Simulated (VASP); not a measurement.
# CrO2: structure and properties in VASP, part 7 of 13

Aim: relax CrO2, then compute properties on the relaxed cell. The start is a cell from a database of measured crystal structures.

VASP 6.6.1, plane waves and PAW; the level of theory is named at each step.

Still holding for the runs below: The magnetic order is the lowest of the few collinear ones that converged above; longer or canted patterns were not tried. The k-mesh is coarse for a metal.

So far, gap on the k-mesh (eV): step 3 (magnetic order: antiferromagnetic within the cell) 0.234; step 6 (magnetic order: antiferromagnetic, q = (1/2, 1/2, 0)) 0.366.

## 9. Second relaxation

Level of this step: PBEsol, DFT+U (Cr d 4 eV), spin-polarised from a ferromagnetic start; plane waves and PAW (Cr_pv, O) (VASP).

The basis stayed that of the start cell while the cell moved. A rerun from the cell reached resets it; the error of the finite cutoff stays.

File INCAR:

```
SYSTEM = CrO2
PREC = Accurate
ENCUT = 520
EDIFF = 1E-06
NELM = 100
ISMEAR = 0
SIGMA = 0.05
LREAL = .FALSE.
ALGO = Normal
GGA = PS
NBANDS = 36
ISPIN = 2
MAGMOM = 2.39 2.39 -0.2 -0.2 -0.2 -0.2
LDAU = .TRUE.
LDAUTYPE = 2
LDAUL = 2 -1
LDAUU = 4 0
LDAUJ = 0 0
LDAUPRINT = 1
LASPH = .TRUE.
LMAXMIX = 4
LORBIT = 11
LWAVE = .FALSE.
LCHARG = .FALSE.
KPAR = 8
IBRION = 2
NSW = 60
ISIF = 3
EDIFFG = -0.01
```

File POSCAR:

```
CrO2
1.0
    4.4237731179      0.0000000000      0.0000000000
    0.0000000000      4.4237731179      0.0000000000
    0.0000000000      0.0000000000      2.9489567287
Cr O
2 4
Direct
    0.0000000000      0.0000000000      0.0000000000
    0.5000000000      0.5000000000      0.5000000000
    0.3015531334      0.3015531334      0.0000000000
    0.1984468666      0.8015531334      0.5000000000
    0.6984468666      0.6984468666      0.0000000000
    0.8015531334      0.1984468666      0.5000000000
```

File KPOINTS:

```
Automatic mesh
0
Gamma
5 5 7
0 0 0
```

Potentials, in the order of the species: Cr_pv and O (PBE family, release 64).

The run is started by

```sh
mpirun -np 8 vasp_std
```

What it wrote:

```text
[... set-up lines as in an earlier step ...]
 entering main loop
       N       E                     dE             d eps       ncg     rms          rms(c)
DAV:   1     0.593195817741E+03    0.59320E+03   -0.25413E+04  3456   0.148E+03
DAV:   2    -0.838356167243E+01   -0.60158E+03   -0.55568E+03  3628   0.456E+02
DAV:   3    -0.593686107651E+02   -0.50985E+02   -0.50031E+02  3740   0.145E+02
DAV:   4    -0.603281723139E+02   -0.95956E+00   -0.95580E+00  3948   0.203E+01
DAV:   5    -0.603495638368E+02   -0.21392E-01   -0.21317E-01  4552   0.280E+00    0.405E+01
DAV:   6    -0.512782115184E+02    0.90714E+01   -0.73586E+01  4108   0.844E+01    0.322E+01
DAV:   7    -0.471481391002E+02    0.41301E+01   -0.39696E+01  3916   0.672E+01    0.173E+01
DAV:   8    -0.465686174819E+02    0.57952E+00   -0.31105E+00  3792   0.139E+01    0.700E+00
DAV:   9    -0.464278756410E+02    0.14074E+00   -0.88470E-01  4200   0.117E+01    0.331E+00
DAV:  10    -0.464121090038E+02    0.15767E-01   -0.32642E-01  3872   0.520E+00    0.143E+00
DAV:  11    -0.464154899969E+02   -0.33810E-02   -0.20164E-02  3684   0.928E-01    0.733E-01
DAV:  12    -0.464153371949E+02    0.15280E-03   -0.24984E-03  3904   0.466E-01    0.281E-01
DAV:  13    -0.464156409339E+02   -0.30374E-03   -0.98666E-04  3780   0.239E-01    0.149E-01
DAV:  14    -0.464156932579E+02   -0.52324E-04   -0.12992E-04  3880   0.878E-02    0.967E-02
DAV:  15    -0.464157497202E+02   -0.56462E-04   -0.20248E-04  4160   0.103E-01    0.388E-02
DAV:  16    -0.464157606755E+02   -0.10955E-04   -0.34324E-05  3720   0.378E-02    0.287E-02
DAV:  17    -0.464157625919E+02   -0.19164E-05   -0.24420E-05  3744   0.549E-02    0.102E-02
DAV:  18    -0.464157637715E+02   -0.11796E-05   -0.43916E-06  3144   0.152E-02    0.787E-03
DAV:  19    -0.464157634323E+02    0.33914E-06   -0.11522E-06  2144   0.130E-02
   1 F= -.46415763E+02 E0= -.46415526E+02  d E =-.464158E+02  mag=     4.0000
 curvature:   0.00 expect dE= 0.000E+00 dE for cont linesearch  0.000E+00
 trial: gam= 0.00000 g(F)=  0.887E-06 g(S)=  0.105E-04 ort = 0.000E+00 (trialstep = 0.100E+01)
 search vector abs. value=  0.114E-04
 reached required accuracy - stopping structural energy minimisation
```

Run time: 13 s. Hardware: 8 MPI ranks of AMD EPYC 9R45, shared host; peak memory 1.9 GiB; 79 s of CPU time.

Parts of OUTCAR (step 9):

```text
   ENCUT  =  520.0 eV  38.22 Ry    6.18 a.u.   8.23  8.23  5.48*2*pi/ulx,y,z

   NELECT =      48.0000    total number of electrons

atom =   1  type =  1  l = 2

 onsite density matrix

spin component  1

  0.6026  0.0000  0.2386  0.0000 -0.0000
  0.0000  0.6341  0.0000  0.2382  0.0000
  0.2386  0.0000  0.7882  0.0000 -0.0000
  0.0000  0.2382  0.0000  0.6341  0.0000
 -0.0000  0.0000 -0.0000  0.0000  0.5206

spin component  2

 occupancies and eigenvectors

  o =  0.0581  v =  0.0000  0.0000  0.0000  0.0000  0.0000 -0.5486  0.0000 -0.8361  0.0000  0.0000      0.0000  0.0000  0.0000  0.0000  0.0000  0.0000  0.0000  0.0000  0.0000  0.0000
  o =  0.0808  v =  0.0000  0.0000  0.0000  0.0000  0.0000  0.0000  0.7071  0.0000  0.7071  0.0000      0.0000  0.0000  0.0000  0.0000  0.0000  0.0000  0.0000  0.0000  0.0000  0.0000
  o =  0.0963  v =  0.0000  0.0000  0.0000  0.0000  0.0000  0.0000  0.0000 -0.0000  0.0000 -1.0000      0.0000  0.0000  0.0000  0.0000  0.0000  0.0000  0.0000  0.0000  0.0000  0.0000
  o =  0.2867  v =  0.0000  0.0000  0.0000  0.0000  0.0000  0.0000 -0.7071  0.0000  0.7071 -0.0000      0.0000  0.0000  0.0000  0.0000  0.0000  0.0000  0.0000  0.0000  0.0000  0.0000
  o =  0.3029  v =  0.0000  0.0000  0.0000  0.0000  0.0000 -0.8361  0.0000  0.5486  0.0000 -0.0000      0.0000  0.0000  0.0000  0.0000  0.0000  0.0000  0.0000  0.0000  0.0000  0.0000
  o =  0.3959  v =  0.0000 -0.7071  0.0000  0.7071  0.0000  0.0000  0.0000  0.0000  0.0000  0.0000      0.0000  0.0000  0.0000  0.0000  0.0000  0.0000  0.0000  0.0000  0.0000  0.0000
  o =  0.4394  v = -0.8254  0.0000  0.5645  0.0000 -0.0000  0.0000  0.0000  0.0000  0.0000  0.0000      0.0000  0.0000  0.0000  0.0000  0.0000  0.0000  0.0000  0.0000  0.0000  0.0000
  o =  0.5206  v =  0.0000 -0.0000 -0.0000  0.0000 -1.0000  0.0000  0.0000  0.0000  0.0000  0.0000      0.0000  0.0000  0.0000  0.0000  0.0000  0.0000  0.0000  0.0000  0.0000  0.0000
  o =  0.8724  v =  0.0000  0.7071  0.0000  0.7071  0.0000  0.0000  0.0000  0.0000  0.0000  0.0000      0.0000  0.0000  0.0000  0.0000  0.0000  0.0000  0.0000  0.0000  0.0000  0.0000
  o =  0.9514  v = -0.5645  0.0000 -0.8254  0.0000  0.0000  0.0000  0.0000  0.0000  0.0000  0.0000      0.0000  0.0000  0.0000  0.0000  0.0000  0.0000  0.0000  0.0000  0.0000  0.0000

atom =   2  type =  1  l = 2

 onsite density matrix

spin component  1

  0.6026  0.0000 -0.2386  0.0000 -0.0000
  0.0000  0.6341  0.0000 -0.2382  0.0000
 -0.2386  0.0000  0.7882  0.0000 -0.0000
  0.0000 -0.2382  0.0000  0.6341  0.0000
 -0.0000  0.0000 -0.0000  0.0000  0.5206

spin component  2

  0.2292  0.0000  0.1123  0.0000  0.0000
  0.0000  0.1837  0.0000  0.1030  0.0000
  0.1123  0.0000  0.1317  0.0000 -0.0000
  0.0000  0.1030  0.0000  0.1837  0.0000
  0.0000  0.0000 -0.0000  0.0000  0.0963

 occupancies and eigenvectors

  o =  0.0581  v =  0.0000  0.0000  0.0000  0.0000  0.0000 -0.5486 -0.0000  0.8361  0.0000  0.0000      0.0000  0.0000  0.0000  0.0000  0.0000  0.0000  0.0000  0.0000  0.0000  0.0000
  o =  0.0808  v =  0.0000  0.0000  0.0000  0.0000  0.0000  0.0000 -0.7071  0.0000  0.7071 -0.0000      0.0000  0.0000  0.0000  0.0000  0.0000  0.0000  0.0000  0.0000  0.0000  0.0000
  o =  0.0963  v =  0.0000  0.0000  0.0000  0.0000  0.0000 -0.0000  0.0000  0.0000  0.0000 -1.0000      0.0000  0.0000  0.0000  0.0000  0.0000  0.0000  0.0000  0.0000  0.0000  0.0000
  o =  0.2867  v =  0.0000  0.0000  0.0000  0.0000  0.0000  0.0000 -0.7071  0.0000 -0.7071 -0.0000      0.0000  0.0000  0.0000  0.0000  0.0000  0.0000  0.0000  0.0000  0.0000  0.0000
  o =  0.3029  v =  0.0000  0.0000  0.0000  0.0000  0.0000 -0.8361 -0.0000 -0.5486  0.0000  0.0000      0.0000  0.0000  0.0000  0.0000  0.0000  0.0000  0.0000  0.0000  0.0000  0.0000
  o =  0.3959  v =  0.0000 -0.7071  0.0000 -0.7071 -0.0000  0.0000  0.0000  0.0000  0.0000  0.0000      0.0000  0.0000  0.0000  0.0000  0.0000  0.0000  0.0000  0.0000  0.0000  0.0000
  o =  0.4394  v = -0.8254  0.0000 -0.5645  0.0000 -0.0000  0.0000  0.0000  0.0000  0.0000  0.0000      0.0000  0.0000  0.0000  0.0000  0.0000  0.0000  0.0000  0.0000  0.0000  0.0000
  o =  0.5206  v =  0.0000 -0.0000 -0.0000 -0.0000  1.0000  0.0000  0.0000  0.0000  0.0000  0.0000      0.0000  0.0000  0.0000  0.0000  0.0000  0.0000  0.0000  0.0000  0.0000  0.0000
  o =  0.8724  v =  0.0000 -0.7071 -0.0000  0.7071  0.0000  0.0000  0.0000  0.0000  0.0000  0.0000      0.0000  0.0000  0.0000  0.0000  0.0000  0.0000  0.0000  0.0000  0.0000  0.0000
  o =  0.9514  v = -0.5645  0.0000  0.8254  0.0000  0.0000  0.0000  0.0000  0.0000  0.0000  0.0000      0.0000  0.0000  0.0000  0.0000  0.0000  0.0000  0.0000  0.0000  0.0000  0.0000

 E-fermi :   5.0520

 spin component 1
 k-point     1 :       0.0000    0.0000    0.0000
  band No.  band energies     occupation
    ...
     22       2.9315      1.00000
     23       3.8478      1.00000
     24       3.9690      1.00000
     25       4.4848      1.00000
     26       4.4848      1.00000
     27       5.0720      0.28535
     28       6.4098      0.00000
     29       6.4964      0.00000
     30       9.1376      0.00000
     31       9.1376      0.00000
    ...

 k-point     2 :       0.2000    0.0000    0.0000
  band No.  band energies     occupation
    ...
     23       3.3981      1.00000
     24       4.1770      1.00000
     25       4.2353      1.00000
     26       4.6577      1.00000
     27       4.9607      0.99510
     28       6.2463      0.00000
     29       7.1347      0.00000
     30       9.0343      0.00000
     31       9.0682      0.00000
     32       9.7323      0.00000
    ...

  Total        0.0208473      0.0208473      0.0208811     -0.0000000      0.0000000      0.0000000
  in kB        0.5787698      0.5787698      0.5797079     -0.0000000      0.0000000      0.0000000
  external PRESSURE =       0.5790825 kB  Pullay stress =       0.0000000 kB

 POSITION                                       TOTAL-FORCE (eV/Angst)
 -----------------------------------------------------------------------------------
      0.00000      0.00000      0.00000         0.000000      0.000000      0.000000
      2.21189      2.21189      1.47448         0.000000      0.000000      0.000000
      1.33400      1.33400      0.00000        -0.001516     -0.001516      0.000000
      0.87788      3.54589      1.47448         0.001516     -0.001516      0.000000
      3.08977      3.08977      0.00000         0.001516      0.001516      0.000000
      3.54589      0.87788      1.47448        -0.001516      0.001516      0.000000
 -----------------------------------------------------------------------------------
    total drift:                                0.000000      0.000000      0.000000

  FREE ENERGIE OF THE ION-ELECTRON SYSTEM (eV)
  ---------------------------------------------------
  free  energy   TOTEN  =       -46.4157634323 eV

  energy  without entropy=      -46.4152891697  energy(sigma->0) =      -46.41552630

[... 8 parts as in an earlier step ...]

[... 16 further parts left out ...]
```

Little changed from the start: no atom moved by 0.005 Å and no cell edge by 0.1 %.

This step gave:

* free energy (TOTEN): -46.42 eV
* energy at zero smearing: -46.42 eV
* pressure: 0.05791 GPa
* SCF cycles over all ionic steps: 19

It ends with a largest force of 0.002 eV/Å and a pressure of 0.06 GPa. The volume moved by under 0.01 %: the run met its threshold at the first step.

[end of part 7 of 13]

[Lines on the potential files, build, host, timing and source positions are cut from VASP's logs without a mark.]

[Logs are printed without paths, hosts, clocks, repeated set-up lines and the standing remarks that a program may print on its own settings, such as how far it seeks lower states.]

[Hosts, paths, dates, database ids (printed as entryN), source tags and the programs' standing remarks are cut or masked in the printed files.]

[A measured line is paired with the nearest computed mode of its activity, which favours agreement.]

[In band tables of VASP the shares of atoms and orbitals are scaled to a sum of 1 inside the atoms' spheres.]
